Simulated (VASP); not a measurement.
# YTl (Pm-3m) in VASP: notebook

Runs on YTl. Level: PBEsol. Tasks: single point.

All numbers are computed with VASP 6.6.1; they aren't measurements. Logs are shortened: lines on timing, memory, paths and dates and some standing lists are left out, and cuts for length are marked.

### Step 1. The structure

The structure is cubic, space group Pm-3m (No. 221). The conventional cell has a = 3.735 Å, b = 3.735 Å, c = 3.735 Å, α = 90.00°, β = 90.00°, γ = 90.00°. Around Y (site symmetry m-3m) lie 8 Tl at 3.23 Å. Tl (site symmetry m-3m) has 8 Y at 3.23 Å as nearest neighbours.

The cell comes from a database or a generator and needn't be the stable form of this composition.

### Step 2. Single point, PBEsol

The input, INCAR:

```
SYSTEM = YTl
PREC = Accurate ; ENCUT = 520
EDIFF = 1E-7 ; ISMEAR = 0
SIGMA = 0.05 ; LREAL = .False.
LASPH = .True. ; NELM = 60
ALGO = Fast ; ISIF = 2
LWAVE = .False. ; LCHARG = .False.
GGA = PS ; NBANDS = 19
```

The input, KPOINTS:

```
regular mesh
0
Gamma
  8 8 8
  0 0 0
```

The input, POSCAR:

```
YTl
1.0
    3.7347723770      0.0000000000      0.0000000000
    0.0000000000      3.7347723770      0.0000000000
    0.0000000000      0.0000000000      3.7347723770
Y Tl
1 1
Direct
    0.0000000000      0.0000000000      0.0000000000
    0.5000000000      0.5000000000      0.5000000000
```

Potentials or basis: VASP PAW PBE potentials, release 64 (Y_sv, Tl_d).

On the command line:

```console
$ cat potpaw_PBE.64/Y_sv/POTCAR potpaw_PBE.64/Tl_d/POTCAR > POTCAR
$ mpirun -np 1 vasp_std > vasp.out
```

OUTCAR:

```text
SYSTEM = YTl
   PREC = Accurate
   ENCUT = 520
   EDIFF = 1E-7
   ISMEAR = 0
   LREAL = .False.
   LASPH = .True.
   NELM = 60
   ISIF = 2
   GGA = PS

 ion  position               nearest neighbor table
   1  0.000  0.000  0.000-   2 3.23   2 3.23   2 3.23   2 3.23   2 3.23   2 3.23   2 3.23   2 3.23

   2  0.500  0.500  0.500-   1 3.23   1 3.23   1 3.23   1 3.23   1 3.23   1 3.23   1 3.23   1 3.23

  LATTYP: Found a simple cubic cell.
 ALAT       =     3.7347723770

  Lattice vectors:

 A1 = (   3.7347723770,   0.0000000000,   0.0000000000)
 A2 = (   0.0000000000,   3.7347723770,   0.0000000000)
 A3 = (   0.0000000000,   0.0000000000,   3.7347723770)

Analysis of symmetry for initial positions (statically):
=====================================================================
 Subroutine PRICEL returns:
 Original cell was already a primitive cell.

 Routine SETGRP: Setting up the symmetry group for a
 simple cubic supercell.

 Subroutine GETGRP returns: Found 48 space group operations
 (whereof 48 operations were pure point group operations)
 out of a pool of 48 trial point group operations.

The static configuration has the point symmetry O_h .

Analysis of symmetry for dynamics (positions and initial velocities):
=====================================================================
 Subroutine PRICEL returns:
 Original cell was already a primitive cell.

 Routine SETGRP: Setting up the symmetry group for a
 simple cubic supercell.

 Subroutine GETGRP returns: Found 48 space group operations
 (whereof 48 operations were pure point group operations)
 out of a pool of 48 trial point group operations.

The dynamic configuration has the point symmetry O_h .

 Subroutine INISYM returns: Found 48 space group operations
 (whereof 48 operations are pure point group operations),
 and found     1 'primitive' translations

----------------------------------------------------------------------------------------

                                     Primitive cell

  volume of cell :      52.0946

  direct lattice vectors                    reciprocal lattice vectors
     3.734772377  0.000000000  0.000000000     0.267753935  0.000000000  0.000000000
     0.000000000  3.734772377  0.000000000     0.000000000  0.267753935  0.000000000
     0.000000000  0.000000000  3.734772377     0.000000000  0.000000000  0.267753935

  length of vectors
     3.734772377  3.734772377  3.734772377     0.267753935  0.267753935  0.267753935

  position of ions in fractional coordinates (direct lattice)
     0.000000000  0.000000000  0.000000000
     0.500000000  0.500000000  0.500000000

  ion indices of the primitive-cell ions
   primitive index   ion index
                 1           1
                 2           2

----------------------------------------------------------------------------------------

 KPOINTS: regular mesh

Automatic generation of k-mesh.
 Grid dimensions read from file:
 generate k-points for:    8    8    8

 Generating k-lattice:

  Cartesian coordinates                     Fractional coordinates (reciprocal lattice)
     0.033469242  0.000000000  0.000000000     0.125000000  0.000000000  0.000000000
     0.000000000  0.033469242  0.000000000     0.000000000  0.125000000  0.000000000
     0.000000000  0.000000000  0.033469242     0.000000000  0.000000000  0.125000000

  Length of vectors
     0.033469242  0.033469242  0.033469242

  Shift w.r.t. Gamma in fractional coordinates (k-lattice)
     0.000000000  0.000000000  0.000000000

 Subroutine IBZKPT returns following result:
 ===========================================

 Found     35 irreducible k-points:

 Following reciprocal coordinates:
            Coordinates               Weight
  0.000000  0.000000  0.000000      1.000000
  0.125000  0.000000  0.000000      6.000000
  0.250000  0.000000  0.000000      6.000000
  0.375000  0.000000  0.000000      6.000000
  0.500000  0.000000  0.000000      3.000000
  0.125000  0.125000  0.000000     12.000000
[... 16 lines left out ...]
  0.375000  0.375000  0.125000     24.000000
  0.500000  0.375000  0.125000     24.000000
 [... further k-points ...]
   k-points           NKPTS =     35   k-points in BZ     NKDIM =     35   number of bands    NBANDS=     19
   number of dos      NEDOS =    301   number of ions     NIONS =      2
   total plane-waves  NPLWV =  21952
   dimension x,y,z NGX =    28 NGY =   28 NGZ =   28
   dimension x,y,z NGXF=    56 NGYF=   56 NGZF=   56
   ions per type =               1   1
   NGX,Y,Z   is equivalent  to a cutoff of  12.46, 12.46, 12.46 a.u.
   NGXF,Y,Z  is equivalent  to a cutoff of  24.93, 24.93, 24.93 a.u.
 SYSTEM =  YTl
   PREC   = accura    normal or accurate (medium, high low for compatibility)
   ISTART =      0    job   : 0-new  1-cont  2-samecut
   ICHARG =      2    charge: 1-file 2-atom 10-const
   ISPIN  =      1    spin polarized calculation?
   LNONCOLLINEAR =      F non collinear calculations
   LSORBIT =      F    spin-orbit coupling
   LASPH  =      T    aspherical Exc in radial PAW
   ENCUT  =  520.0 eV  38.22 Ry    6.18 a.u.   6.94  6.94  6.94*2*pi/ulx,y,z
   NELM   =     60;   NELMIN=  2; NELMDL= -5     # of ELM steps
   EDIFF  = 0.1E-06   stopping-criterion for ELM
   LREAL  =      F    real-space projection
   EDIFFG = 0.1E-05   stopping-criterion for IOM
   NSW    =      0    number of steps for IOM
   IBRION =     -1    ionic relax: 0-MD 1-quasi-New 2-CG
   NFREE  =      0    steps in history (QN), initial steepest desc. (CG)
   ISIF   =      2    stress and relaxation
   ISYM   =      2    0-nonsym 1-usesym 2-fastsym
   POTIM  = 0.5000    time-step for ionic-motion
   TEBEG  =    0.0;   TEEND  =   0.0 temperature during run
   PSTRESS=    0.0 pullay stress
   NELECT =      24.0000    total number of electrons
   NUPDOWN=      -1.0000    fix difference up-down
   EMIN   =  10.00;   EMAX   =-10.00  energy-range for DOS
   EFERMI =   0.00;   METHOD = LEGACY
   ISMEAR =     0;   SIGMA  =   0.05  broadening in eV -4-tet -1-fermi 0-gaus
   EFERMI_NEDOS =   21; number of points for ismear=-14 and -15
   IALGO  =     68    algorithm
   IMIX   =      4    mixing-type and parameters
     AMIX     =   0.40;   BMIX     =  1.00
     AMIX_MAG =   1.60;   BMIX_MAG =  1.00
  volume/ion in A,a.u.               =      26.05       175.78
  Fermi-wavevector in a.u.,A,eV,Ry     =   1.264390  2.389351 21.751396  1.598682
  Thomas-Fermi vector in A             =   2.397698
   LORBIT       =      0    0 simple, 1 ext, 2 COOP (PROOUT), +10 PAW based schemes
   GGA     = PS    functional components
   LHFCALC =     F    Hartree Fock is set to
   AEXX    =    0.0000 exact exchange contribution
   IVDW    =     0    specifies the selected vdW correction
   LEPSILON=     F    determine dielectric tensor
   LRPA    =     F    only Hartree local field effects (RPA)
 non-spin polarized calculation
 RMM-DIIS sequential band-by-band and
 Gauss-broadening in eV      SIGMA  =   0.05
  energy-cutoff  :      520.00
  volume of cell :       52.09
 maximum number of plane-waves:      1420
 NGX is ok and might be reduce to    28
   NGX = 13   NGY = 13   NGZ = 13

 number of electron      24.0000012 magnetization

 Free energy of the ion-electron system (eV)
  ---------------------------------------------------
  ext. energy  EPLUGINS =         0.00000000
  ---------------------------------------------------
  free energy    TOTEN  =       -10.38603785 eV

  energy without entropy =      -10.38351458  energy(sigma->0) =      -10.38477621

 E-fermi :   6.0610     XC(G=0): -10.6850

 val. band max:        6.0579184587   @ k =   0.3750   0.1250   0.0000
 cond. band min:       6.0703905857   @ k =   0.5000   0.0000   0.0000
 fundamental gap:      0.0124721270
 Fermi energy:         6.0610015764

 k-point     1 :       0.0000    0.0000    0.0000
  band No.  band energies     occupation
      1     -36.8303      2.00000
      2     -16.7692      2.00000
      3     -16.7692      2.00000
      4     -16.7692      2.00000
      5      -5.6455      2.00000
      6      -5.6455      2.00000
[... 11 lines left out ...]
     18       9.6633      0.00000
     19      11.7745      0.00000

 k-point     2 :       0.1250    0.0000    0.0000
  band No.  band energies     occupation
      1     -36.8282      2.00000
      2     -16.8056      2.00000
      3     -16.7670      2.00000
      4     -16.7670      2.00000
      5      -5.6388      2.00000
      6      -5.6022      2.00000
[... 11 lines left out ...]
     18      10.7490      0.00000
     19      12.8808      0.00000

 k-point     3 :       0.2500    0.0000    0.0000
  band No.  band energies     occupation
      1     -36.8232      2.00000
      2     -16.8920      2.00000
      3     -16.7615      2.00000
      4     -16.7615      2.00000
      5      -5.6225      2.00000
      6      -5.4992      2.00000
[... 11 lines left out ...]
     18      12.1744      0.00000
     19      14.0083      0.00000

 k-point     4 :       0.3750    0.0000    0.0000
  band No.  band energies     occupation
      1     -36.8182      2.00000
      2     -16.9766      2.00000
      3     -16.7560      2.00000
      4     -16.7560      2.00000
      5      -5.6061      2.00000
      6      -5.4378      2.00000
[... 11 lines left out ...]
     18      13.7558      0.00000
     19      13.9657      0.00000

 k-point     5 :       0.5000    0.0000    0.0000
  band No.  band energies     occupation
      1     -36.8161      2.00000
      2     -17.0111      2.00000
      3     -16.7537      2.00000
      4     -16.7537      2.00000
      5      -5.5993      2.00000
      6      -5.4459      2.00000
[... 11 lines left out ...]
     18      13.6883      0.00000
     19      15.2840      0.00000
[... 334 lines left out ...]
      2     -16.9516      2.00000
      3     -16.8617      2.00000
      4     -16.7763      2.00000
      5      -5.5386      2.00000
      6      -5.4924      2.00000
[... 11 lines left out ...]
     18      12.9943      0.00000
     19      13.5386      0.00000

 k-point    22 :       0.5000    0.2500    0.1250
  band No.  band energies     occupation
      1     -36.8076      2.00000
      2     -16.9836      2.00000
      3     -16.8576      2.00000
      4     -16.7730      2.00000
      5      -5.5592      2.00000
      6      -5.4878      2.00000
[... 11 lines left out ...]
     18      12.7531      0.00000
     19      13.5989      0.00000

 k-point    23 :       0.3750    0.3750    0.1250
  band No.  band energies     occupation
      1     -36.8048      2.00000
      2     -16.9409      2.00000
      3     -16.9346      2.00000
      4     -16.7678      2.00000
      5      -5.5911      2.00000
      6      -5.4922      2.00000
[... 11 lines left out ...]
     18      12.2144      0.00000
     19      13.4164      0.00000

 k-point    24 :       0.5000    0.3750    0.1250
  band No.  band energies     occupation
      1     -36.8029      2.00000
      2     -16.9688      2.00000
      3     -16.9321      2.00000
      4     -16.7642      2.00000
      5      -5.6128      2.00000
      6      -5.4998      2.00000
[... 11 lines left out ...]
     18      12.1344      0.00000
     19      13.2806      0.00000

 [... further k-points ...]
[... 5 lines left out ...]
  --------------------------------------------------------------------------------------
  -------------------------------------------------------------------------------------
  Total       -0.0268076     -0.0268076     -0.0268076      0.0000000     -0.0000000     -0.0000000
  in kB       -0.8244729     -0.8244729     -0.8244729      0.0000000     -0.0000000     -0.0000000
  external PRESSURE =      -0.8244729 kB  Pullay stress =       0.0000000 kB

 VOLUME and BASIS-vectors are now :
 -----------------------------------------------------------------------------
  energy-cutoff  :      520.00
  volume of cell :       52.09
      direct lattice vectors                 reciprocal lattice vectors
     3.734772377  0.000000000  0.000000000     0.267753935  0.000000000  0.000000000
     0.000000000  3.734772377  0.000000000     0.000000000  0.267753935  0.000000000
     0.000000000  0.000000000  3.734772377     0.000000000  0.000000000  0.267753935

 POSITION                                       TOTAL-FORCE (eV/Angst)
 -----------------------------------------------------------------------------------
      0.00000      0.00000      0.00000         0.000000      0.000000      0.000000
      1.86739      1.86739      1.86739         0.000000      0.000000      0.000000
 -----------------------------------------------------------------------------------
    total drift:                                0.000000      0.000000      0.000000

  FREE ENERGIE OF THE ION-ELECTRON SYSTEM (eV)
  ---------------------------------------------------
  free  energy   TOTEN  =       -10.3860378455 eV

  energy  without entropy=      -10.3835145797  energy(sigma->0) =      -10.38477621
```

Wall time 44 s (1 thread of Intel Xeon Platinum 8375C at 2.90GHz (Ice Lake), shared host); peak memory 0.18 GiB.

What came out:

```yaml
Free_energy: -10.3860 eV
Pressure: -0.1 GPa
Band_gap_on_the_k_mesh: none (metal or under the smearing width)
```

Levels at points of the mesh, in eV from the Fermi level:
```
           k point  band 9  band 10  band 11  band 12  band 13  band 14  band 15  band 16
(0.00, 0.00, 0.00)  -11.45    -9.11    -0.12    -0.12     3.14     3.14     3.14     3.60
(0.50, 0.00, 0.00)  -11.42    -6.90    -4.18     0.01     0.62     0.62     3.48     4.60
(0.50, 0.50, 0.00)  -11.22    -6.40    -1.45    -1.45    -0.07     2.44     2.44     4.31
(0.50, 0.50, 0.50)  -11.21    -4.31    -2.55    -2.55    -2.55     4.36     4.36     4.36
```

Caveat: the PAW data sets were made with another functional, which shifts forces and pressure a little. Spin-orbit coupling is left out, which matters for the levels of Tl.

### Step 3. Single point, PBEsol

The input, INCAR:

```
PREC     = Accurate       # precision mode
ENCUT    = 520            # plane-wave cutoff, eV
EDIFF    = 1E-7           # SCF threshold, eV
ISMEAR   = 0              # smearing method
SIGMA    = 0.05           # smearing width, eV
LREAL    = False          # projectors in reciprocal space
LASPH    = True           # aspherical terms in the spheres
NELM     = 100            # most SCF steps
ALGO     = Fast           # electronic algorithm
ISIF     = 2              # what is computed and relaxed
LWAVE    = False          # write WAVECAR
LCHARG   = False          # write CHGCAR
GGA      = PS             # functional
NBANDS   = 19             # bands
```

The input, KPOINTS:

```
regular mesh
0
Gamma
  8 8 8
```

POSCAR is that of step 2.

Potentials or basis: VASP PAW PBE potentials, release 64 (Y_sv, Tl_d).

On the command line:

```console
$ cat potpaw_PBE.64/Y_sv/POTCAR potpaw_PBE.64/Tl_d/POTCAR > POTCAR
$ mpirun -np 1 vasp_std > vasp.out
```

Wall time 48 s (1 thread of Intel Xeon Platinum 8375C at 2.90GHz (Ice Lake), shared host); peak memory 0.19 GiB.

It converged, with:

```yaml
Free_energy: -10.3860 eV
Pressure: -0.1 GPa
Band_gap_on_the_k_mesh: none (metal or under the smearing width)
```

Levels at points of the mesh, in eV from the Fermi level:
| k point | band 10 | band 11 | band 12 | band 13 | band 14 | band 15 |
| --- | --- | --- | --- | --- | --- | --- |
| (0.00, 0.00, 0.00) | -9.11 | -0.12 | -0.12 | 3.14 | 3.14 | 3.14 |
| (0.50, 0.00, 0.00) | -6.90 | -4.18 | 0.01 | 0.62 | 0.62 | 3.48 |
| (0.50, 0.50, 0.00) | -6.40 | -1.45 | -1.45 | -0.07 | 2.44 | 2.44 |
| (0.50, 0.50, 0.50) | -4.31 | -2.55 | -2.55 | -2.55 | 4.36 | 4.36 |

Caveat: the PAW data sets were made with another functional, which shifts forces and pressure a little. The run has no spin-orbit coupling, so splittings on Tl are missing.
